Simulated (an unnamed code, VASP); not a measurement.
**BP in two plane-wave programs**

One calculation is typed for both programs; each brings its own data sets. How far apart do they land? The cell is generated by rule, not measured, and may not be a known phase. The structure shown is the end of the unnamed-code relaxation below.

Method: plane waves, with VASP 6.6.1 beside it; r2SCAN, in the unnamed code.

**1. The structure**

The structure is tetragonal, space group I-4m2 (No. 119). Conventional cell: a = 3.164 Å, b = 3.164 Å, c = 4.561 Å, α = 90.00°, β = 90.00°, γ = 90.00°. Nearest to B lie 4 P at 1.95 Å. Nearest to P lie 4 B at 1.95 Å. Farther neighbours are not listed.

**2. The unnamed code: relaxation, r2SCAN**

The unnamed code runs on its default PAW (the set named soft_2) files.

This run makes the geometry at which the two programs are then compared.

Contents of input.yaml:

```yaml
crystal:
  lattice:
    - [3.164, 0.0, 0.0]
    - [0.0, 3.164, 0.0]
    - [0.0, 0.0, 4.6027998021]
  atoms:
    - { symbol: B, position: [0.0, 0.0, 0.0] }
    - { symbol: P, position: [0.5, 0.0, 0.25] }
    - { symbol: B, position: [0.5, 0.5, 0.5] }
    - { symbol: P, position: [0.0, 0.5, 0.75] }
kpoints:
  mp_grid: { grid: [8, 8, 6] }
scf:
  occupations: { method: fixed }
  max_iter: 120
hamiltonian:
  xc: r2scan
output: {}
relax:
  f_tol: 0.01
  max_steps: 40
  cell: { fix: [a, b, angles] }
```

Launch:

```sh
$ dft run input.yaml --threads 4 --pin off --max-ram 10240MiB --backend cpu --events-out ev --progress --plain --runs-dir out
```

Numbers of over 12 decimals in the logs are rounded to 6 here.

Log:

```text
Engine: dft, x86_64-unknown-linux-gnu
Pseudopotentials: kind: paw
Pseudopotential: B, paw, valence charge 3, recommended cutoff 500 eV (meta_gga), B.paw
Pseudopotential: P, paw, valence charge 5, recommended cutoff 500 eV (meta_gga), P.paw
Functional definition: r2SCAN
  parameter k0 = 0.174
  parameter k1 = 0.065
  parameter a1 = 4.9479
  exchange = r2scan_x(k0 = k0, k1 = k1, a1 = a1)
  correlation = r2scan_c
Crystal: 4 atoms, lattice volume = 46.078 Å³
Basis set: ecut = 500 eV, 1181 PW (Γ), exchange–correlation on 96×96×144 points (64 copies of the dense FFT grid, shifted against one another)
Bands: 12, of which v1, the nominal top of the filled ones, is band 8 counted from 1 (7 counted from 0)
Symmetry: 16 space group operations
Space group: I-4m2 (ITA 119), of the structure as read, at distance tolerance 3.6e-5 Å
k-points: 60 of 384 (time reversal used)
Non-local potential: B, projectors of the file, l = 0: 2, l = 1: 2, l = 2: 1
Non-local potential: P, projectors of the file, l = 0: 2, l = 1: 2, l = 2: 2
PAW form: soft (Blöchl's): semilocal exchange-correlation on the pseudo side does not see the compensation charge
PAW frozen core: B, regenerated for the run's functional (the file was generated under x = pbe(κ = 0.804, μ = 0.219515), c = pbe(β = 0.066725))
PAW frozen core: P, regenerated for the run's functional (the file was generated under x = pbe(κ = 0.804, μ = 0.219515), c = pbe(β = 0.066725))
PAW one-centre angular grid: B, 302 points (default); XC on 160 Gauss nodes
PAW one-centre angular grid: P, 302 points (default); XC on 160 Gauss nodes
Initial density: superposition of atomic densities (neutral atoms: chi_scale 0, normalization atom), corrected by the library's trained network
Initial wavefunctions: pseudopotential atomic-orbital guess
Functional: x = r2scan, c = r2scan; τ floored in thin density (d = 2e-4 eV/Å³)
SCF iter   1: F=—  HF=-1833.272112 eV  |F-HF|=—  |Δ(HF+E_count)|=         —  Δρ=4.37e-3  dr2=4.36e-3  dr2_τ=2.72e-1  ethr=1.77e-3  ⟨swp⟩=5.0  Hψ=4287  notcnv=0  defer=115
preconditioner: auto → none  [insulator: Δε(μ)=1.159 eV  Ē_g=11.549 eV  n_scr=6 (ndim 8)  ℏωp=21.9 eV  f_vac=0.000  ε∞_Penn≈4.6]
SCF iter   2: F=—  HF=-1833.345840 eV  |F-HF|=—  |Δ(HF+E_count)|=   7.37e-2  Δρ=2.96e-3  dr2=1.86e-3  dr2_τ=7.15e-5  ethr=2.72e-5  ⟨swp⟩=3.0  Hψ=1918  notcnv=0  defer=120
SCF iter   3: F=—  HF=-1833.346104 eV  |F-HF|=—  |Δ(HF+E_count)|=   2.63e-4  Δρ=9.89e-4  dr2=4.28e-4  dr2_τ=2.96e-5  ethr=1.17e-5  ⟨swp⟩=2.2  Hψ=1244  notcnv=0  defer=120
SCF iter   4: F=—  HF=-1833.346026 eV  |F-HF|=—  |Δ(HF+E_count)|=   7.81e-5  Δρ=2.81e-4  dr2=1.91e-5  dr2_τ=1.19e-6  ethr=2.68e-6  ⟨swp⟩=2.4  Hψ=1154  notcnv=0  defer=119
SCF iter   5: F=—  HF=-1833.346028 eV  |F-HF|=—  |Δ(HF+E_count)|=   2.73e-6  Δρ=4.31e-5  dr2=3.73e-7  dr2_τ=4.23e-8  ethr=1.19e-7  ⟨swp⟩=2.6  Hψ=1194  notcnv=0  defer=107
SCF iter   6: F=-1833.346028 eV  HF=-1833.346028 eV  |F-HF|=1.28e-8  |Δ(HF+E_count)|=   1.04e-7  Δρ=1.05e-5  dr2=2.41e-8  dr2_τ=1.32e-9  ethr=6.25e-10  ⟨swp⟩=4.3  Hψ=2427  notcnv=0
SCF 1 converged in 6 iterations: F = -1833.346028 eV  dr2 = 2.41e-8
  greatest PAW one-centre occupation: 0.774 electrons in one spin orbital (limit 2), on the P atom at site 3 (counted from 0), in its partial waves of l = 0
relax step   1: F+E_penalty+E_count = -1833.34602842 eV  Δ(F+E_penalty+E_count) = +0.000e0 eV  max|allowed force component| = 7.286e-17 eV/Å  Δτ_max = 0.0000 Å  P = +2.255 GPa  Ω = 46.078 Å³  fix = [a, b, alpha, beta, gamma]  reactions: a +5.121, b +5.121 GPa  (6 SCF iters, dr2 threshold 1.00e-7 eV, accepted)
[...]
relax step   2: F+E_penalty+E_count = -1833.35053397 eV  Δ(F+E_penalty+E_count) = -4.506e-3 eV  max|allowed force component| = 2.533e-16 eV/Å  Δτ_max = 0.0000 Å  P = +3.707 GPa  Ω = 45.710 Å³  energy of the carried Pulay correction = +4.740e-5 eV  fix = [a, b, alpha, beta, gamma]  reactions: a +5.757, b +5.757 GPa  (4 SCF iters, dr2 threshold 4.00e-7 eV, accepted)
[...]
relax step   3: F+E_penalty+E_count = -1833.35059788 eV  Δ(F+E_penalty+E_count) = -6.391e-5 eV  max|allowed force component| = 3.018e-16 eV/Å  Δτ_max = 0.0000 Å  P = +3.894 GPa  Ω = 45.664 Å³  energy of the carried Pulay correction = +5.345e-5 eV  fix = [a, b, alpha, beta, gamma]  reactions: a +5.840, b +5.840 GPa  (3 SCF iters, dr2 threshold 3.84e-7 eV, accepted)
[...]
relax step   4: F+E_penalty+E_count = -1833.35054100 eV  Δ(F+E_penalty+E_count) = +5.689e-5 eV  max|allowed force component| = 2.880e-16 eV/Å  Δτ_max = 0.0000 Å  P = +3.894 GPa  Ω = 45.664 Å³  fix = [a, b, alpha, beta, gamma]  reactions: a +5.841, b +5.841 GPa  stress off target by 1.42e-3 GPa on what of the cell is left free  SCF on the basis re-selected at this cell (its energy is not comparable with the rows above)  (5 SCF iters)
basis re-selected at this cell: Δ(F+E_penalty+E_count) = +5.689e-5 eV, ΔP = -0.000 GPa vs the last step (what re-selecting the basis moved, of the pressure what is left beyond the Pulay correction that the steps carried, after the strain that the cell walked since its last selection, with what the two solves' SCF thresholds leave and, on support functions, any second-order correction that the steps lacked; it is no m [...]
SCF converged after 5 iterations
Free energy (F): -1833.350541 eV
Harris-Foulkes:  -1833.350541 eV  (|F-HF|=1.14e-12)
Internal energy: -1833.350541 eV  (E = F + TS)
E sigma→0 (E₀):  -1833.350541 eV
Fermi energy:    9.623253 eV
--- Per-component energies (eV) ---
  E_band       = 41.788336
  E_kinetic    = 245.254853
  E_local      = -130.390397  (includes V_loc(G=0)·N_el)
  E_nonlocal   = 88.626138
  E_hartree    = 33.533761
  E_xc         = -182.956602
  E_vxc        = -217.344452  (∫ρ·V_xc dr)
  E_paw        = -1311.791176  (= ΣΔE_a)
  E_vpaw       = -21.337691  (= ΣTr[D̂ρ^β])
  E_aug_tail   = -0.000002  (compensation charges beyond the density's cutoff)
  E_vtau       = 9.912361  (kinetic-family band-sum trace: ∫τ·v_τ [+ j·A + Jᵃ·Aᵃ] dr)
  E_ewald      = -575.408547
  E_core_change = -0.218568  (= ΣΔE_core)
  E_smearing   = -0.000000  (= −TS)
  E_closure    = 0.000000  (closes the sum)
  Σ components = -1833.350541   (vs F -1833.350541, Δ=0.00e0)
--- Forces (eV/Å), atoms counted from 1 ---
  atom   1  B     -0.00000000     0.00000000    -0.00000000
  atom   2  P      0.00000000    -0.00000000     0.00000000
  atom   3  B     -0.00000000    -0.00000000    -0.00000000
  atom   4  P      0.00000000    -0.00000000     0.00000000
  max |Σ_I F_I| component: 3.26e-16 eV/Å
--- Stress (GPa, compression-positive) ---
        5.841236       0.000000       0.000000
        0.000000       5.841236      -0.000000
        0.000000      -0.000000      -0.001424
  P = ⅓ Tr σ = 3.8937 GPa (38.937 kbar)
--- Relaxed structure (3 steps of the walk, 3 accepted, 1 SCFs on fresh bases) ---
  F+E_penalty+E_count = -1833.35054100 eV   max|allowed force component| = 2.880e-16 eV/Å   (the final SCF, on the basis selected at the relaxed cell)
  cell:  # Å, volume = 45.6635 Å³
    - [3.164, 0.0, 0]
    - [0.0, 3.164, 0.0]
    - [0, 0.0, 4.561381]
  atoms:
    - { symbol: B, position: [0, 0, 0] }
    - { symbol: P, position: [0.5, 0, 0.25] }
    - { symbol: B, position: [0.5, 0.5, 0.5] }
    - { symbol: P, position: [0, 0.5, 0.750000] }
```

Elapsed: 4.6 s, on 4 threads of Intel Xeon Platinum 8488C (Sapphire Rapids), shared host; peak memory 0.53 GiB.

Reading the cycles: dr2 is the Hartree energy of the density residual (eV), the measure of convergence; HF is the Harris–Foulkes estimate of the energy, which meets the free energy F at convergence.

**3. VASP: single point, r2SCAN**

The same cell, functional and mesh now go to VASP, with its own data sets.

Lines of VASP's logs that name or quote its potential files are left out.

Contents of INCAR:

```
SYSTEM = BP
PREC = Accurate
ENCUT = 550
EDIFF = 1E-06
NELM = 120
ISMEAR = 0
SIGMA = 0.01
LREAL = .FALSE.
ALGO = Normal
METAGGA = R2SCAN
LASPH = .TRUE.
NBANDS = 14
LORBIT = 11
LWAVE = .FALSE.
LCHARG = .FALSE.
ISIF = 2
GGA_COMPAT = .FALSE.
EFERMI = MIDGAP
LMIXTAU = .TRUE.
```

Contents of POSCAR:

```
BP
1.0
    3.1640000000      0.0000000000      0.0000000000
    0.0000000000      3.1640000000      0.0000000000
    0.0000000000      0.0000000000      4.5613811674
B P
2 2
Direct
    0.0000000000      0.0000000000      0.0000000000
    0.5000000000      0.5000000000      0.5000000000
    0.5000000000      0.0000000000      0.2500000000
    0.0000000000      0.5000000000      0.7500000000
```

Contents of KPOINTS:

```
Automatic mesh
0
Gamma
8 8 6
0 0 0
```

Potentials, in the order of the species: B and P (PBE family, release 64).

Launch:

```sh
$ mpirun -np 1 vasp_std
```

Log:

```text
[banner, memory and clock lines left out]
running    1 mpi-ranks, on    1 nodes
 distrk:  each k-point on    1 cores,    1 groups
 distr:  one band on    1 cores,    1 groups

 POSCAR found type information on POSCAR B P
 POSCAR found :  2 types and       4 ions
|                                                                             |
|               ----> ADVICE to this user running VASP <----                  |
|                                                                             |
|     You enforced a specific xc type in the INCAR file but a different       |
|     [... a line on the potential file left out ...]
|     I HOPE YOU KNOW WHAT YOU ARE DOING!                                     |
|                                                                             |

 LDA part: xc-table for (None), standard interpolation
 POSCAR, INCAR and KPOINTS ok, starting setup
 FFT: planning ... GRIDC
 FFT: planning ... GRID_SOFT
 FFT: planning ... GRID
 WAVECAR not read
 entering main loop
       N       E                     dE             d eps       ncg     rms          rms(c)
DAV:   1     0.291184089228E+02    0.29118E+02   -0.77689E+03  1680   0.112E+03
DAV:   2    -0.357493510813E+02   -0.64868E+02   -0.58635E+02  2324   0.174E+02
DAV:   3    -0.383783577277E+02   -0.26290E+01   -0.26082E+01  2306   0.340E+01
DAV:   4    -0.383992347479E+02   -0.20877E-01   -0.20872E-01  1950   0.364E+00
DAV:   5    -0.383994927431E+02   -0.25800E-03   -0.25798E-03  2268   0.379E-01    0.116E+01
DAV:   6    -0.344606085857E+02    0.39389E+01   -0.16156E+00  2070   0.930E+00    0.702E+00
DAV:   7    -0.343260775843E+02    0.13453E+00   -0.41080E-01  1850   0.532E+00    0.177E+00
DAV:   8    -0.343364471354E+02   -0.10370E-01   -0.46553E-01  1938   0.557E+00    0.498E-01
DAV:   9    -0.345988985524E+02   -0.26245E+00   -0.11810E-01  1746   0.298E+00    0.284E-01
DAV:  10    -0.345989475483E+02   -0.48996E-04   -0.40132E-03  2142   0.630E-01    0.175E-01
DAV:  11    -0.346019157399E+02   -0.29682E-02   -0.42603E-03  1806   0.623E-01    0.506E-02
DAV:  12    -0.346035324024E+02   -0.16167E-02   -0.29450E-03  1752   0.591E-01    0.586E-02
DAV:  13    -0.346033382617E+02    0.19414E-03   -0.11960E-04  2106   0.102E-01    0.472E-02
DAV:  14    -0.346033282299E+02    0.10032E-04   -0.25333E-06  2020   0.134E-02    0.482E-02
DAV:  15    -0.346034370891E+02   -0.10886E-03   -0.46222E-06  1896   0.246E-02    0.309E-02
DAV:  16    -0.346035428119E+02   -0.10572E-03   -0.43553E-05  1872   0.630E-02    0.150E-02
DAV:  17    -0.346035428361E+02   -0.24162E-07   -0.22781E-06  2086   0.120E-02
   1 F= -.34603543E+02 E0= -.34603543E+02  d E =0.000000E+00
```

Parts of OUTCAR (step 3):

```text
ion  position               nearest neighbor table
   1  0.000  0.000  0.000-   3 1.95   4 1.95   4 1.95   3 1.95
   2  0.500  0.500  0.500-   3 1.95   4 1.95   3 1.95   4 1.95
   3  0.500  0.000  0.250-   1 1.95   2 1.95   2 1.95   1 1.95
   4  0.000  0.500  0.750-   1 1.95   2 1.95   1 1.95   2 1.95

  LATTYP: Found a simple tetragonal cell.
 ALAT       =     3.1640000000
 C/A-ratio  =     1.4416501793

 Subroutine GETGRP returns: Found  8 space group operations
 (whereof  8 operations were pure point group operations)

The static configuration has the point symmetry D_2d.

 Found     60 irreducible k-points:

   k-points           NKPTS =     60   k-points in BZ     NKDIM =     60   number of bands    NBANDS=     14

   dimension x,y,z NGX =    24 NGY =   24 NGZ =   36
   dimension x,y,z NGXF=    48 NGYF=   48 NGZF=   72

   ENCUT  =  550.0 eV  40.42 Ry    6.36 a.u.   6.05  6.05  8.72*2*pi/ulx,y,z

   NELECT =      16.0000    total number of electrons

 k-points in reciprocal lattice and weights: Automatic mesh
   0.00000000  0.00000000  0.00000000       0.003
   0.12500000  0.00000000  0.00000000       0.010
   0.25000000  0.00000000  0.00000000       0.010
   0.37500000  0.00000000  0.00000000       0.010
   0.50000000  0.00000000  0.00000000       0.005
   0.12500000  0.12500000  0.00000000       0.010
   0.25000000  0.12500000  0.00000000       0.021
   0.37500000  0.12500000  0.00000000       0.021
   0.50000000  0.12500000  0.00000000       0.010
[...]
0.50000000  0.37500000  0.50000000       0.010
   0.50000000  0.50000000  0.50000000       0.003

 average (electrostatic) potential at core
       1 -25.7441       2 -25.7441       3 -84.0558       4 -84.0558

 E-fermi :   8.3829

 k-point     1 :       0.0000    0.0000    0.0000
  band No.  band energies     occupation
    ...
      4       3.3785      2.00000
      5       3.3785      2.00000
      6       7.5281      2.00000
      7       7.7354      2.00000
      8       7.7354      2.00000
      9       9.3122      0.00000
     10       9.7508      0.00000
     11      11.3057      0.00000
     12      11.3057      0.00000
     13      11.4225      0.00000
    ...

 k-point     2 :       0.1250    0.0000    0.0000
  band No.  band energies     occupation
    ...
      4       2.3415      2.00000
      5       3.5476      2.00000
      6       6.5042      2.00000
      7       6.7365      2.00000
      8       7.6421      2.00000
      9       9.6708      0.00000
     10      11.1756      0.00000
     11      11.5109      0.00000
     12      11.7436      0.00000
     13      12.2550      0.00000
    ...

 k-point     3 :       0.2500    0.0000    0.0000
  band No.  band energies     occupation
    ...
      4       1.0072      2.00000
      5       4.0399      2.00000
      6       4.4028      2.00000
      7       5.1167      2.00000
      8       7.3007      2.00000
      9      10.2249      0.00000
     10      12.1273      0.00000
     11      12.5566      0.00000
     12      13.2307      0.00000
     13      14.4295      0.00000
    ...

  Total        1.5147816      1.5147816     -0.1580816      0.0000000      0.0000000      0.0000000
  in kB       53.1485331     53.1485331     -5.5465457      0.0000000      0.0000000      0.0000000
  external PRESSURE =      33.5835068 kB  Pullay stress =       0.0000000 kB

  energy-cutoff  :      550.00
  volume of cell :       45.66
      direct lattice vectors                 reciprocal lattice vectors
     3.164000000  0.000000000  0.000000000     0.316055626  0.000000000  0.000000000
     0.000000000  3.164000000  0.000000000     0.000000000  0.316055626  0.000000000
     0.000000000  0.000000000  4.561381167     0.000000000  0.000000000  0.219231843

 POSITION                                       TOTAL-FORCE (eV/Angst)
 -----------------------------------------------------------------------------------
      0.00000      0.00000      0.00000         0.000000      0.000000      0.000000
      1.58200      1.58200      2.28069         0.000000     -0.000000      0.000000
      1.58200      0.00000      1.14035        -0.000000      0.000000      0.000000
      0.00000      1.58200      3.42104        -0.000000     -0.000000      0.000000
 -----------------------------------------------------------------------------------
    total drift:                                0.000000     -0.000000     -0.000000

  FREE ENERGIE OF THE ION-ELECTRON SYSTEM (eV)
  ---------------------------------------------------
  free  energy   TOTEN  =       -34.6035428361 eV

  energy  without entropy=      -34.6035428361  energy(sigma->0) =      -34.60354284

 total charge
# of ion       s       p       d       tot
------------------------------------------
    1        0.684   1.300   0.000   1.984
    2        0.684   1.300   0.000   1.984
    3        0.986   1.602   0.000   2.588
    4        0.986   1.602   0.000   2.588
--------------------------------------------------
tot          3.340   5.803   0.000   9.143

[... 3 further parts left out ...]
```

The run ends at a pressure of 3.36 GPa.

**4. Differences**

Known differences besides the potentials themselves: VASP keeps PBE cores, the unnamed code makes them for the functional; fixed occupations in the unnamed code, narrow Gaussian smearing in VASP; the cutoff is 500 eV in the unnamed code and 550 eV in VASP; the unnamed code's pressure holds a Pulay correction, VASP's none. Total energies have different zeros and are not compared.

Both answers:

| quantity | unnamed code | VASP | difference |
| --- | --- | --- | --- |
| pressure (GPa) | 3.89 | 3.36 | +0.54 |
| gap on the k mesh (eV) | 1.265 | 1.295 | -0.030 |

A gap on the mesh is an upper bound, since the band edges may lie between its points.

**5. Summary of results**

* difference in gap on the k mesh (single point, r2SCAN): -0.030 eV
* difference in pressure (single point, r2SCAN): 0.54 GPa

The difference in pressure is 0.54 GPa (single point, r2SCAN), within the 1 GPa picked in this series as the mark of a large difference. Such differences can come from data sets, numerical settings and the points named under the comparisons, not from the functional's error against experiment.

[Lines on the potential files, build, host, timing and source positions are cut from VASP's logs without a mark.]

[Logs are printed without paths, hosts, clocks, repeated set-up lines and the standing remarks that a program may print on its own settings, such as how far it seeks lower states.]

[Hosts, paths, dates, database ids (printed as entryN), source tags and the programs' standing remarks are cut or masked in the printed files.]

[VASP runs that did not converge can be left out without a line of their own.]
